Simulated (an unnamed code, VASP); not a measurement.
# Cross-check of Zr2TeWCSO2 between VASP and the unnamed code

One calculation is typed for both programs; each brings its own data sets. How far apart do they land? The structure shown is the start of the unnamed-code relaxation below; VASP solves that cell, so the two are compared at the walk's first step.

Main program and level: unnamed code; plane waves, with VASP 6.6.1 beside it; PBEsol with D3(BJ).

## (1) Set-up

The cell holds 8 atoms: 1 W, 1 S, 1 Te, 1 C, 2 Zr and 2 O. Cell: a = 3.339 Å, b = 3.339 Å, c = 48.700 Å, α = 90.0°, β = 90.0°, γ = 120.0°. Vacuum lies along c.

As a file:

```cif
data_structure
_symmetry_space_group_name_H-M 'P 1'
_symmetry_Int_Tables_number 1
_cell_length_a 3.3388
_cell_length_b 3.3387
_cell_length_c 48.7000
_cell_angle_alpha 90.000
_cell_angle_beta 90.000
_cell_angle_gamma 120.000
_cell_volume 470.14
loop_
_atom_site_label
_atom_site_type_symbol
_atom_site_fract_x
_atom_site_fract_y
_atom_site_fract_z
_atom_site_occupancy
W1 W 0.33333 0.66667 0.42454 1
S2 S 0.66667 0.33333 0.45924 1
Te3 Te 0.66667 0.33333 0.38984 1
C4 C 0.66667 0.33333 0.56396 1
Zr5 Zr 0.00000 0.00000 0.59066 1
Zr6 Zr 0.33333 0.66667 0.53727 1
O7 O 0.33333 0.66667 0.61016 1
O8 O 0.00000 0.00000 0.51776 1
```

## (2) the unnamed code: relaxation, PBEsol with D3(BJ)

The unnamed code runs on its PAW soft_1 files.

The two programs are compared at the cell with which this relaxation starts, whose forces are those of its first step.

input.yaml reads:

```yaml
crystal:
  lattice:
    - [3.33875, 0.0, 0.0]
    - [-1.669375, 2.8914423169, 0.0]
    - [0.0, 0.0, 48.7]
  atoms:
    - { symbol: W, position: [0.3333333333, 0.6666666667, 0.4245379877] }
    - { symbol: S, position: [0.6666666667, 0.3333333333, 0.4592402464] }
    - { symbol: Te, position: [0.6666666667, 0.3333333333, 0.389835729] }
    - { symbol: C, position: [0.6666666667, 0.3333333333, 0.5639630391] }
    - { symbol: Zr, position: [0.0, 0.0, 0.5906570842] }
    - { symbol: Zr, position: [0.3333333333, 0.6666666667, 0.5372689938] }
    - { symbol: O, position: [0.3333333333, 0.6666666667, 0.610164271] }
    - { symbol: O, position: [0.0, 0.0, 0.517761807] }
  periodic: [true, true, false]
kpoints:
  mp_grid: { grid: [9, 9, 1] }
hamiltonian:
  xc: pbesol
  dispersion: d3bj
  pseudopotentials: { kind: paw, paw: { folder: soft_1 }, xc_functional: pbe }
scf:
  occupations: { method: fermi_dirac, width: 0.02 }
relax:
  f_tol: 0.01
  max_steps: 100
  cell: {}
```

On the command line:

```
dft run input.yaml --threads 4 --pin off --max-ram 17510MiB --backend cpu --events-out ev --progress --plain --runs-dir out
```

Numbers of over 12 decimals in the logs are rounded to 6 here.

Log:

```text
Engine: dft, aarch64-unknown-linux-gnu
Pseudopotentials: kind: paw
Pseudopotential: W, paw, valence charge 14, recommended cutoff 420 eV (normal), soft_1/W.paw
Pseudopotential: S, paw, valence charge 6, recommended cutoff 420 eV (normal), soft_1/S.paw
Pseudopotential: Te, paw, valence charge 16, recommended cutoff 420 eV (normal), soft_1/Te.paw
Pseudopotential: C, paw, valence charge 4, recommended cutoff 420 eV (normal), soft_1/C.paw
Pseudopotential: Zr, paw, valence charge 12, recommended cutoff 420 eV (normal), soft_1/Zr.paw
Pseudopotential: O, paw, valence charge 6, recommended cutoff 420 eV (normal), soft_1/O.paw
Functional definition: PBEsol
  exchange = pbesol_x
  correlation = pbesol_c
Crystal: 8 atoms, lattice volume = 470.140 Å³
Basis set: ecut = 420 eV, 9319 PW (Γ), exchange–correlation on 48×48×720 points (8 copies of the dense FFT grid, shifted against one another)
Bands: 46, of which v1, the nominal top of the filled ones, is band 38 counted from 1 (37 counted from 0)
Symmetry: 6 space group operations
Space group: P3m1 (ITA 156), of the structure as read, at distance tolerance 7.8e-5 Å
k-points: 12 of 81 (time reversal used)
Non-local potential: W, projectors of the file, l = 0: 3, l = 1: 2, l = 2: 2, l = 3: 1
Non-local potential: S, projectors of the file, l = 0: 2, l = 1: 2, l = 2: 1
Non-local potential: Te, projectors of the file, l = 0: 2, l = 1: 2, l = 2: 2, l = 3: 1
Non-local potential: C, projectors of the file, l = 0: 2, l = 1: 2, l = 2: 1
Non-local potential: Zr, projectors of the file, l = 0: 3, l = 1: 2, l = 2: 2, l = 3: 1
Non-local potential: O, projectors of the file, l = 0: 2, l = 1: 2, l = 2: 1
PAW form: soft (Blöchl's): semilocal exchange-correlation on the pseudo side does not see the compensation charge
PAW frozen core: W, regenerated for the run's functional, and the local potential with it (the file was generated under x = pbe(κ = 0.804, μ = 0.219515), c = pbe(β = 0.066725))
PAW frozen core: S, regenerated for the run's functional, and the local potential with it (the file was generated under x = pbe(κ = 0.804, μ = 0.219515), c = pbe(β = 0.066725))
PAW frozen core: Te, regenerated for the run's functional, and the local potential with it (the file was generated under x = pbe(κ = 0.804, μ = 0.219515), c = pbe(β = 0.066725))
PAW frozen core: C, regenerated for the run's functional, and the local potential with it (the file was generated under x = pbe(κ = 0.804, μ = 0.219515), c = pbe(β = 0.066725))
PAW frozen core: Zr, regenerated for the run's functional, and the local potential with it (the file was generated under x = pbe(κ = 0.804, μ = 0.219515), c = pbe(β = 0.066725))
PAW frozen core: O, regenerated for the run's functional, and the local potential with it (the file was generated under x = pbe(κ = 0.804, μ = 0.219515), c = pbe(β = 0.066725))
PAW one-centre angular grid: W, 590 points (default); XC on 64 Gauss nodes
PAW one-centre angular grid: S, 110 points (default); XC on 64 Gauss nodes
PAW one-centre angular grid: Te, 590 points (default); XC on 64 Gauss nodes
PAW one-centre angular grid: C, 110 points (default); XC on 64 Gauss nodes
PAW one-centre angular grid: Zr, 590 points (default); XC on 64 Gauss nodes
PAW one-centre angular grid: O, 110 points (default); XC on 64 Gauss nodes
Initial wavefunctions: pseudopotential atomic-orbital guess
Functional: x = pbesol(κ = 0.804, μ = 0.123457), c = pbesol(β = 0.046)
SCF iter   1: F=—  HF=-27685.796176 eV  |F-HF|=—  |Δ(HF+E_count)|=         —  Δρ=6.41e-2  dr2=1.09e2  ethr=3.10e-3  ⟨swp⟩=12.3  Hψ=3590  notcnv=0  defer=1
preconditioner: auto → LDOS  [metal: Δε(μ)=0.037 eV  Ē_g=8.173 eV  σ=0.020 eV  W_gap=0.41  n_scr=30 (ndim 8)  ℏωp=10.6 eV  f_vac=0.700  D(μ)=5.97/eV (n_scr^D=22)  β→1.0]
SCF iter   2: F=—  HF=-28439.504131 eV  |F-HF|=—  |Δ(HF+E_count)|=    7.54e2  Δρ=3.69e-1  dr2=5.27e4  ethr=3.10e-3  ⟨swp⟩=38.5  Hψ=14915  notcnv=0  defer=63  recentre
SCF iter   3: F=—  HF=-27686.129186 eV  |F-HF|=—  |Δ(HF+E_count)|=    7.53e2  Δρ=5.71e-2  dr2=4.38e2  ethr=3.10e-3  ⟨swp⟩=27.6  Hψ=11046  notcnv=0  defer=41
SCF iter   4: F=—  HF=-27682.789198 eV  |F-HF|=—  |Δ(HF+E_count)|=    3.34e0  Δρ=4.89e-2  dr2=6.03e1  ethr=3.10e-3  ⟨swp⟩=8.8  Hψ=1620  notcnv=0  defer=39
SCF iter   5: F=—  HF=-27680.401284 eV  |F-HF|=—  |Δ(HF+E_count)|=    2.39e0  Δρ=3.00e-2  dr2=7.40e0  ethr=3.10e-3  ⟨swp⟩=10.2  Hψ=2044  notcnv=0  defer=32
SCF iter   6: F=—  HF=-27679.455136 eV  |F-HF|=—  |Δ(HF+E_count)|=   9.46e-1  Δρ=1.62e-2  dr2=5.82e0  ethr=3.10e-3  ⟨swp⟩=10.1  Hψ=2023  notcnv=0  defer=44
SCF iter   7: F=—  HF=-27679.017437 eV  |F-HF|=—  |Δ(HF+E_count)|=   4.38e-1  Δρ=9.85e-3  dr2=1.74e0  ethr=3.10e-3  ⟨swp⟩=7.9  Hψ=1574  notcnv=0  defer=40
[...]
SCF iter   4: F=—  HF=-27679.536234 eV  |F-HF|=—  |Δ(HF+E_count)|=   2.15e-7  Δρ=4.01e-6  dr2=5.71e-7  ethr=1.18e-9  ⟨swp⟩=2.5  Hψ=864  notcnv=0
SCF iter   5: F=—  HF=-27679.536234 eV  |F-HF|=—  |Δ(HF+E_count)|=   4.11e-8  Δρ=1.47e-6  dr2=4.73e-9  ethr=7.52e-10  ⟨swp⟩=2.7  Hψ=764  notcnv=0
SCF iter   6: F=—  HF=-27679.536234 eV  |F-HF|=—  |Δ(HF+E_count)|=   1.71e-9  Δρ=6.81e-7  dr2=1.00e-9  ethr=6.23e-12  ⟨swp⟩=4.2  Hψ=1427  notcnv=0
SCF iter   7: F=—  HF=-27679.536234 eV  |F-HF|=—  |Δ(HF+E_count)|=  8.00e-11  Δρ=2.04e-7  dr2=2.53e-10  ethr=1.32e-12  ⟨swp⟩=3.1  Hψ=1120  notcnv=0
SCF iter   8: F=—  HF=-27679.536234 eV  |F-HF|=—  |Δ(HF+E_count)|=  2.04e-10  Δρ=1.11e-7  dr2=1.91e-10  ethr=1.00e-12  ⟨swp⟩=2.4  Hψ=719  notcnv=0
SCF iter   9: F=—  HF=-27679.536234 eV  |F-HF|=—  |Δ(HF+E_count)|=  1.46e-10  Δρ=6.10e-8  dr2=3.36e-11  ethr=1.00e-12  ⟨swp⟩=1.8  Hψ=651  notcnv=0
SCF iter  10: F=-27679.536234 eV  HF=-27679.536234 eV  |F-HF|=3.20e-10  |Δ(HF+E_count)|=  2.00e-10  Δρ=2.00e-8  dr2=2.12e-12  ethr=1.00e-12  ⟨swp⟩=10.2  Hψ=3487  notcnv=0
SCF 8 converged in 10 iterations: F = -27679.536234 eV  dr2 = 2.12e-12
relax step   8: F+E_penalty+E_count = -27679.53623354 eV  Δ(F+E_penalty+E_count) = +4.115e-3 eV  max|allowed force component| = 4.209e-3 eV/Å  Δτ_max = 0.0000 Å  P = -0.120 N/m  Ω = 451.747 Å³  fix = [c, alpha, beta]  reactions: c -0.000 N/m  stress off target by 1.20e-1 N/m on what of the cell is left free  SCF on the basis re-selected at this cell (its energy is not comparable with the rows above)  (10 SCF iters)
[...]
relax step   9: F+E_penalty+E_count = -27679.53630367 eV  Δ(F+E_penalty+E_count) = -7.013e-5 eV  max|allowed force component| = 1.506e-3 eV/Å  Δτ_max = 0.0004 Å  P = -0.000 N/m  Ω = 451.557 Å³  energy of the carried Pulay correction = +5.516e-5 eV  fix = [c, alpha, beta]  reactions: c -0.000 N/m  (6 SCF iters, dr2 threshold 8.37e-9 eV, accepted)
[...]
relax step  10: F+E_penalty+E_count = -27679.53623858 eV  Δ(F+E_penalty+E_count) = +6.509e-5 eV  max|allowed force component| = 1.460e-3 eV/Å  Δτ_max = 0.0000 Å  P = -0.001 N/m  Ω = 451.557 Å³  fix = [c, alpha, beta]  reactions: c -0.000 N/m  stress off target by 9.89e-4 N/m on what of the cell is left free  SCF on the basis re-selected at this cell (its energy is not comparable with the rows above)  (8 SCF iters)
basis re-selected at this cell: Δ(F+E_penalty+E_count) = +6.509e-5 eV, ΔP = -0.001 N/m vs the last step (what re-selecting the basis moved, of the pressure what is left beyond the Pulay correction that the steps carried, after the strain that the cell walked since its last selection, with what the two solves' SCF thresholds leave and, on support functions, any second-order correction that the steps lacked; it is no m [...]
SCF converged after 8 iterations
Free energy (F): -27679.536239 eV
Harris-Foulkes:  -27679.536239 eV  (|F-HF|=1.71e-10)
Internal energy: -27679.536239 eV  (E = F + TS)
E sigma→0 (E₀):  -27679.536239 eV
Fermi energy:    -4.295660 eV
--- Per-component energies (eV) ---
  E_band       = -1876.553445
  E_kinetic    = 1762.779729
  E_local      = -445316.025383  (includes V_loc(G=0)·N_el)
  E_nonlocal   = 358.519212
  E_hartree    = 221599.694807
  E_xc         = -975.665367
  E_vxc        = -1025.930483  (∫ρ·V_xc dr)
  E_paw        = -19866.261844  (= ΣΔE_a)
  E_vpaw       = -855.287358  (= ΣTr[D̂ρ^β])
  E_aug_tail   = 0.001739  (compensation charges beyond the density's cutoff)
  E_ewald      = 214758.666080
  E_disp       = -2.326948  (pairwise vdW)
  E_core_change = 1.081737  (= ΣΔE_core)
  E_smearing   = -0.000000  (= −TS)
  E_closure    = -0.000000  (closes the sum)
  Σ components = -27679.536239   (vs F -27679.536239, Δ=0.00e0)
--- Forces (eV/Å), atoms counted from 1 ---
  atom   1  W      0.00000000     0.00000000    -0.00012270
  atom   2  S     -0.00000000     0.00000000    -0.00002840
  atom   3  Te     0.00000000    -0.00000000     0.00007945
  atom   4  C      0.00000000    -0.00000000    -0.00146030
  atom   5  Zr     0.00000000    -0.00000000     0.00021747
  atom   6  Zr     0.00000000     0.00000000     0.00131655
  atom   7  O      0.00000000    -0.00000000     0.00040442
  atom   8  O     -0.00000000     0.00000000    -0.00040590
  max |Σ_I F_I| component: 5.79e-7 eV/Å
--- 2D stress c σ (N/m, compression-positive) ---
       -0.000989       0.000000      -0.000000
       -0.000000      -0.000989      -0.000000
       -0.000000      -0.000000      -0.000000
  P = ½ c Tr σ = -0.0010 N/m
--- Relaxed structure (8 steps of the walk, 8 accepted, 2 SCFs on fresh bases) ---
  F+E_penalty+E_count = -27679.53623858 eV   max|allowed force component| = 1.460e-3 eV/Å   (the final SCF, on the basis selected at the relaxed cell)
  cell:  # Å, volume = 451.5567 Å³
    - [3.272098, 0, 0]
    - [-1.636049, 2.833720, 0]
    - [0, 0, 48.7]
  atoms:
    - { symbol: W, position: [0.333333, 0.666667, 0.431891] }
    - { symbol: S, position: [0.666667, 0.333333, 0.462345] }
    - { symbol: Te, position: [0.666667, 0.333333, 0.392494] }
    - { symbol: C, position: [0.666667, 0.333333, 0.561293] }
    - { symbol: Zr, position: [-2.614667035609284e-18, 0, 0.589688] }
    - { symbol: Zr, position: [0.333333, 0.666667, 0.532893] }
    - { symbol: O, position: [0.333333, 0.666667, 0.608458] }
    - { symbol: O, position: [-9.166004444733274e-18, 0, 0.514366] }
```

Elapsed: 1.7 min, on 4 threads of Arm Neoverse V1, shared host; peak memory 1 GiB.

In the SCF lines HF is the Harris–Foulkes energy and dr2 the Hartree energy of the density residual, in eV; the loop may stop once dr2 is under the threshold and the program's other checks hold. Hψ counts applications of the Hamiltonian.

(Continued in part 2 of 2.)

[Lines on the potential files, build, host, timing and source positions are cut from VASP's logs without a mark.]

[Logs are printed without paths, hosts, clocks, repeated set-up lines and the standing remarks that a program may print on its own settings, such as how far it seeks lower states.]

[Hosts, paths, dates, database ids (printed as entryN), source tags and the programs' standing remarks are cut or masked in the printed files.]

[VASP runs that did not converge can be left out without a line of their own.]
